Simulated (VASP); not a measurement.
# C (an interface model) in VASP: single point with PBE+D3(BJ)

Aim: the single point of C (an interface model) with PBE+D3(BJ).

Everything below comes from runs of VASP 6.6.1. Logs are shortened: lines on timing, memory, paths and dates and some standing lists are left out, and cuts for length are marked.

**1. The cell of the first run**

The cell holds layers of an interface, 16 atoms: a = 2.526 Å, b = 2.526 Å, c = 16.550 Å, α = 90.00°, β = 90.00°, γ = 120.00°.

**2. Single point, PBE+D3(BJ)**

Input file INCAR:

```
PREC = Accurate
ENCUT = 520
EDIFF = 1E-6
ISMEAR = 0
SIGMA = 0.03
LREAL = False
LASPH = True
NELM = 120
ALGO = Normal
ISIF = 2
LWAVE = False
LCHARG = True
GGA = PE
IVDW = 12
LELF = True
LVHAR = True
NBANDS = 46
GGA_COMPAT = False
```

Input file KPOINTS:

```
regular mesh
0
Gamma
  12 12 2
```

Input file POSCAR:

```
C
1.0
    2.5255209870      0.0000000290      0.0000000000
   -1.2627605186      2.1871653180      0.0000000000
    0.0000000000      0.0000000000     16.5501651598
C
16
Direct
    0.0000000000      0.0000000000     -0.0005422910
    0.0000000000      0.0000000000      0.0942923936
    0.3333333333      0.6666666667      0.1256496651
    0.3333333333      0.6666666667      0.2189945716
    0.6666666667      0.3333333333      0.2501630169
    0.6666666667      0.3333333333      0.3435870857
    0.0000000000      0.0000000000      0.3747555310
    0.0000000000      0.0000000000      0.4681004375
    0.3333333333      0.6666666667      0.4994577090
    0.3333333333      0.6666666667      0.5942923936
    0.0000000000      0.0000000000      0.6256496651
    0.0000000000      0.0000000000      0.7189945716
    0.6666666667      0.3333333333      0.7501630169
    0.6666666667      0.3333333333      0.8435870857
    0.3333333333      0.6666666667      0.8747555310
    0.3333333333      0.6666666667      0.9681004375
```

Potentials or basis: VASP PAW PBE potentials, release 64 (C).

The run is started by

```
$ cat potpaw_PBE.64/C/POTCAR > POTCAR
$ mpirun -np 1 vasp_std > vasp.out
```

OUTCAR:

```text
PREC = Accurate
   ENCUT = 520
   EDIFF = 1E-6
   ISMEAR = 0
   LREAL = False
   LASPH = True
   NELM = 120
   ISIF = 2
   GGA = PE
   IVDW = 12
 IVDW          = 12

 ion  position               nearest neighbor table
   1  0.000  0.000  0.999-  16 1.55  16 1.55  16 1.55   2 1.57
   2  0.000  0.000  0.094-   3 1.55   3 1.55   3 1.55   1 1.57
   3  0.333  0.667  0.126-   4 1.54   2 1.55   2 1.55   2 1.55
   4  0.333  0.667  0.219-   3 1.54   5 1.55   5 1.55   5 1.55
   5  0.667  0.333  0.250-   6 1.55   4 1.55   4 1.55   4 1.55
   6  0.667  0.333  0.344-   5 1.55   7 1.55   7 1.55   7 1.55
[... 8 lines left out ...]
  15  0.333  0.667  0.875-  16 1.54  14 1.55  14 1.55  14 1.55
  16  0.333  0.667  0.968-  15 1.54   1 1.55   1 1.55   1 1.55

  LATTYP: Found a hexagonal cell.
 ALAT       =     2.5255209870
 C/A-ratio  =     6.5531687303

  Lattice vectors:

 A1 = (   2.5255209870,   0.0000000290,   0.0000000000)
 A2 = (  -1.2627605186,   2.1871653180,   0.0000000000)
 A3 = (   0.0000000000,   0.0000000000,  16.5501651598)

Analysis of symmetry for initial positions (statically):
=====================================================================
 Subroutine PRICEL returns:
 Original cell was already a primitive cell.

 Routine SETGRP: Setting up the symmetry group for a
 hexagonal supercell.

 Subroutine GETGRP returns: Found 24 space group operations
 (whereof  6 operations were pure point group operations)
 out of a pool of 24 trial point group operations.

The static configuration has the point symmetry C_3v.
 The point group associated with its full space group is D_6h.

Analysis of symmetry for dynamics (positions and initial velocities):
=====================================================================
 Subroutine PRICEL returns:
 Original cell was already a primitive cell.

 Routine SETGRP: Setting up the symmetry group for a
 hexagonal supercell.

 Subroutine GETGRP returns: Found 24 space group operations
 (whereof  6 operations were pure point group operations)
 out of a pool of 24 trial point group operations.

The dynamic configuration has the point symmetry C_3v.
 The point group associated with its full space group is D_6h.

 Subroutine INISYM returns: Found 24 space group operations
 (whereof  6 operations are pure point group operations),
 and found     1 'primitive' translations

----------------------------------------------------------------------------------------

                                     Primitive cell

  volume of cell :      91.4187

  direct lattice vectors                    reciprocal lattice vectors
     2.525520987  0.000000029  0.000000000     0.395957903  0.228606408  0.000000000
    -1.262760519  2.187165318  0.000000000    -0.000000005  0.457212807  0.000000000
     0.000000000  0.000000000 16.550165160     0.000000000  0.000000000  0.060422358

  length of vectors
     2.525520987  2.525520987 16.550165160     0.457212807  0.457212807  0.060422358

  position of ions in fractional coordinates (direct lattice)
     0.000000000  0.000000000  0.999457709
     0.000000000  0.000000000  0.094292394
     0.333333333  0.666666667  0.125649665
     0.333333333  0.666666667  0.218994572
     0.666666667  0.333333333  0.250163017
     0.666666667  0.333333333  0.343587086
[... 8 lines left out ...]
     0.333333333  0.666666667  0.874755531
     0.333333333  0.666666667  0.968100437

  ion indices of the primitive-cell ions
   primitive index   ion index
                 1           1
                 2           2
                 3           3
                 4           4
                 5           5
                 6           6
[... 8 lines left out ...]
                15          15
                16          16

----------------------------------------------------------------------------------------

 KPOINTS: regular mesh

Automatic generation of k-mesh.
 Grid dimensions read from file:
 generate k-points for:   12   12    2

 Generating k-lattice:

  Cartesian coordinates                     Fractional coordinates (reciprocal lattice)
     0.032996492  0.019050534  0.000000000     0.083333333  0.000000000  0.000000000
    -0.000000000  0.038101067  0.000000000     0.000000000  0.083333333  0.000000000
     0.000000000  0.000000000  0.030211179     0.000000000  0.000000000  0.500000000

  Length of vectors
     0.038101067  0.038101067  0.030211179

  Shift w.r.t. Gamma in fractional coordinates (k-lattice)
     0.000000000  0.000000000  0.000000000

 Subroutine IBZKPT returns following result:
 ===========================================

 Found     38 irreducible k-points:

 Following reciprocal coordinates:
            Coordinates               Weight
  0.000000  0.000000  0.000000      1.000000
  0.083333  0.000000  0.000000      6.000000
  0.166667  0.000000  0.000000      6.000000
  0.250000  0.000000  0.000000      6.000000
  0.333333  0.000000  0.000000      6.000000
  0.416667  0.000000  0.000000      6.000000
[... 16 lines left out ...]
  0.250000  0.000000  0.500000      6.000000
  0.333333  0.000000  0.500000      6.000000
 [... further k-points ...]
   k-points           NKPTS =     38   k-points in BZ     NKDIM =     38   number of bands    NBANDS=     46
   number of dos      NEDOS =    301   number of ions     NIONS =     16
   total plane-waves  NPLWV =  50400
   dimension x,y,z NGX =    20 NGY =   20 NGZ =  126
   dimension x,y,z NGXF=    40 NGYF=   40 NGZF=  252
   ions per type =              16
   NGX,Y,Z   is equivalent  to a cutoff of  13.17, 13.17, 12.66 a.u.
   NGXF,Y,Z  is equivalent  to a cutoff of  26.33, 26.33, 25.31 a.u.
 SYSTEM =  unknown system
   PREC   = accura    normal or accurate (medium, high low for compatibility)
   ISTART =      0    job   : 0-new  1-cont  2-samecut
   ICHARG =      2    charge: 1-file 2-atom 10-const
   ISPIN  =      1    spin polarized calculation?
   LNONCOLLINEAR =      F non collinear calculations
   LSORBIT =      F    spin-orbit coupling
   LASPH  =      T    aspherical Exc in radial PAW
   ENCUT  =  520.0 eV  38.22 Ry    6.18 a.u.   4.70  4.70 30.77*2*pi/ulx,y,z
   NELM   =    120;   NELMIN=  2; NELMDL= -5     # of ELM steps
   EDIFF  = 0.1E-05   stopping-criterion for ELM
   LREAL  =      F    real-space projection
   EDIFFG = 0.1E-04   stopping-criterion for IOM
   NSW    =      0    number of steps for IOM
   IBRION =     -1    ionic relax: 0-MD 1-quasi-New 2-CG
   NFREE  =      0    steps in history (QN), initial steepest desc. (CG)
   ISIF   =      2    stress and relaxation
   ISYM   =      2    0-nonsym 1-usesym 2-fastsym
   POTIM  = 0.5000    time-step for ionic-motion
   TEBEG  =    0.0;   TEEND  =   0.0 temperature during run
   PSTRESS=    0.0 pullay stress
   NELECT =      64.0000    total number of electrons
   NUPDOWN=      -1.0000    fix difference up-down
   EMIN   =  10.00;   EMAX   =-10.00  energy-range for DOS
   EFERMI =   0.00;   METHOD = LEGACY
   ISMEAR =     0;   SIGMA  =   0.03  broadening in eV -4-tet -1-fermi 0-gaus
   EFERMI_NEDOS =   21; number of points for ismear=-14 and -15
   IALGO  =     38    algorithm
   IMIX   =      4    mixing-type and parameters
     AMIX     =   0.40;   BMIX     =  1.00
     AMIX_MAG =   1.60;   BMIX_MAG =  1.00
  volume/ion in A,a.u.               =       5.71        38.56
  Fermi-wavevector in a.u.,A,eV,Ry     =   1.453639  2.746979 28.750006  2.113066
  Thomas-Fermi vector in A             =   2.570882
   LORBIT       =      0    0 simple, 1 ext, 2 COOP (PROOUT), +10 PAW based schemes
   GGA     = PE    functional components
   LHFCALC =     F    Hartree Fock is set to
   AEXX    =    0.0000 exact exchange contribution
   IVDW    =    12    specifies the selected vdW correction
   LEPSILON=     F    determine dielectric tensor
   LRPA    =     F    only Hartree local field effects (RPA)
 non-spin polarized calculation
 Gauss-broadening in eV      SIGMA  =   0.03
  energy-cutoff  :      520.00
  volume of cell :       91.42
 maximum number of plane-waves:      2486
 NGX is ok and might be reduce to    20
   NGX =  9   NGY =  9   NGZ = 61

 number of electron      63.9999999 magnetization

 Free energy of the ion-electron system (eV)
  ---------------------------------------------------
  ext. energy  EPLUGINS =         0.00000000
  ---------------------------------------------------
  free energy    TOTEN  =      -145.41544661 eV

  energy without entropy =     -145.41544661  energy(sigma->0) =     -145.41544661

 E-fermi :   9.8152     XC(G=0): -13.2131

 val. band max:        9.6905894254   @ k =   0.0000   0.0000   0.0000
 cond. band min:      14.0730462163   @ k =   0.3333   0.0000   0.0000
 fundamental gap:      4.3824567909
 Fermi energy:         9.8152210543

 k-point     1 :       0.0000    0.0000    0.0000
  band No.  band energies     occupation
      1     -11.7628      2.00000
      2     -11.3636      2.00000
      3     -11.3038      2.00000
      4     -10.0886      2.00000
      5     -10.0334      2.00000
      6      -8.0364      2.00000
[... 36 lines left out ...]
     43      17.1131      0.00000
     44      17.4246      0.00000

 k-point     2 :       0.0833    0.0000    0.0000
  band No.  band energies     occupation
      1     -11.5924      2.00000
      2     -11.1937      2.00000
      3     -11.1342      2.00000
      4      -9.9210      2.00000
      5      -9.8662      2.00000
      6      -7.8742      2.00000
[... 36 lines left out ...]
     43      17.2797      0.00000
     44      17.5899      0.00000

 k-point     3 :       0.1667    0.0000    0.0000
  band No.  band energies     occupation
      1     -11.0832      2.00000
      2     -10.6861      2.00000
      3     -10.6276      2.00000
      4      -9.4207      2.00000
      5      -9.3672      2.00000
      6      -7.3903      2.00000
[... 976 lines left out ...]
     43      18.3539      0.00000
     44      18.3539      0.00000

 k-point    24 :       0.3333    0.0000    0.5000
  band No.  band energies     occupation
      1      -8.9785      2.00000
      2      -8.9785      2.00000
      3      -8.1530      2.00000
      4      -8.1530      2.00000
      5      -6.5539      2.00000
      6      -6.5539      2.00000
[... 36 lines left out ...]
     43      18.1148      0.00000
     44      18.1148      0.00000

 [... further k-points ...]

 [bands above 44 left out]

------------------------ aborting loop because EDIFF is reached ----------------------------------------

 Edisp (eV)   -3.03872

 E8    (eV) :    -0.8751

  FORCE on cell =-STRESS in cart. coord.  units (eV):
  Direction    XX          YY          ZZ          XY          YZ          ZX
  --------------------------------------------------------------------------------------
  -------------------------------------------------------------------------------------
  Total      -3.72145    -3.72145    -2.62349    -0.00000    -0.00000     0.00000
  in kB     -65.22102   -65.22102   -45.97858    -0.00000    -0.00000     0.00000
  external pressure =      -58.81 kB  Pullay stress =        0.00 kB

 VOLUME and BASIS-vectors are now :
 -----------------------------------------------------------------------------
  energy-cutoff  :      520.00
  volume of cell :       91.42
      direct lattice vectors                 reciprocal lattice vectors
     2.525520987  0.000000029  0.000000000     0.395957903  0.228606408  0.000000000
    -1.262760519  2.187165318  0.000000000    -0.000000005  0.457212807  0.000000000
     0.000000000  0.000000000 16.550165160     0.000000000  0.000000000  0.060422358

 POSITION                                       TOTAL-FORCE (eV/Angst)
 -----------------------------------------------------------------------------------
      0.00000      0.00000     16.54119        -0.000000      0.000000     -0.000194
      0.00000      0.00000      1.56055        -0.000000      0.000000      0.000194
     -0.00000      1.45811      2.07952        -0.000000      0.000000     -0.010452
     -0.00000      1.45811      3.62440        -0.000000     -0.000000      0.009385
      1.26276      0.72906      4.14024        -0.000000      0.000000     -0.000358
      1.26276      0.72906      5.68642        -0.000000     -0.000000      0.000358
[... 8 lines left out ...]
     -0.00000      1.45811     14.47735        -0.000000      0.000000     -0.009385
     -0.00000      1.45811     16.02222        -0.000000     -0.000000      0.010452
 -----------------------------------------------------------------------------------
    total drift:                                0.000000     -0.000000      0.000026

  FREE ENERGIE OF THE ION-ELECTRON SYSTEM (eV)
  ---------------------------------------------------
  free  energy   TOTEN  =      -148.4541620585 eV

  energy  without entropy=     -148.4541620585  energy(sigma->0) =     -148.45416206
```

It took 2.9 min on 1 thread of Intel Xeon (Emerald Rapids), shared host; peak memory 0.28 GiB.

What came out:

* Free energy: -148.4542 eV
* Pressure: -5.9 GPa
* Largest force: 0.010 eV/Å
* Band gap on the k mesh: 4.38 eV (least direct gap 5.40 eV)
* Dispersion energy per atom: -0.190 eV

Forces on the atoms (eV/Å):
```
C    0.000  0.000  0.000
C    0.000  0.000  0.000
C    0.000  0.000 -0.010
C    0.000  0.000  0.009
C    0.000  0.000  0.000
C    0.000  0.000  0.000
C    0.000  0.000 -0.009
C    0.000  0.000  0.010
C    0.000  0.000  0.000
C    0.000  0.000  0.000
C    0.000  0.000 -0.010
C    0.000  0.000  0.009
C    0.000  0.000  0.000
C    0.000  0.000  0.000
C    0.000  0.000 -0.009
C    0.000  0.000  0.010
```

Stress tensor (GPa, compression positive):
```
-6.52  0.00  0.00
 0.00 -6.52  0.00
 0.00  0.00 -4.60
```
